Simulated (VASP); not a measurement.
Elastic constants (GPa) of a crystal from VASP 6.6.1 with PBEsol GGA, VASP's PBE PAW potentials (set 64):

|  | xx | yy | zz | yz | xz | xy |
|---|---|---|---|---|---|---|
| xx | 51.1 | 13.8 | 33.6 | -17.8 | 0.0 | 0.0 |
| yy | 13.8 | 51.1 | 33.6 | 17.8 | 0.0 | 0.0 |
| zz | 33.6 | 33.6 | 88.5 | 0.0 | 0.0 | 0.0 |
| yz | -17.8 | 17.8 | 0.0 | 44.8 | 0.0 | 0.0 |
| xz | 0.0 | 0.0 | 0.0 | 0.0 | 44.8 | -17.8 |
| xy | 0.0 | 0.0 | 0.0 | 0.0 | -17.8 | 18.6 |

Finite-difference elastic constants of metals are sensitive to mesh and smearing; shear constants can be off by tens of GPa.

### Question
Work out the Voigt, Reuss and Hill moduli, Young's modulus and Poisson's ratio.

### Answer
All eigenvalues are positive (smallest 9.6 GPa), so the crystal is stable. K_V = (C11+C22+C33+2(C12+C13+C23))/9 = (190.7 + 2×81.0)/9 = 39.2 GPa; G_V = (190.7 − 81.0 + 3×108.2)/15 = 29.0 GPa. From the compliances, K_R = 32.4 GPa and G_R = 16.0 GPa. Hill: K = 35.8 GPa, G = 22.5 GPa, E = 9KG/(3K+G) = 55.8 GPa, ν = (3K−2G)/(2(3K+G)) = 0.240. K/G = 1.59, below Pugh's 1.75; universal anisotropy A^U = 4.26.

### Question
With a density of 6.57 g/cm³, what are the mean sound speeds?

### Answer
v_l = √((K+4G/3)/ρ) = 3.17 km/s and v_t = √(G/ρ) = 1.85 km/s. The crystal is Te (space group P3_221), trigonal.

The structure comes from a measured Te entry (P3_221) of the Crystallography Open Database, whose conditions weren't checked. It was relaxed first.
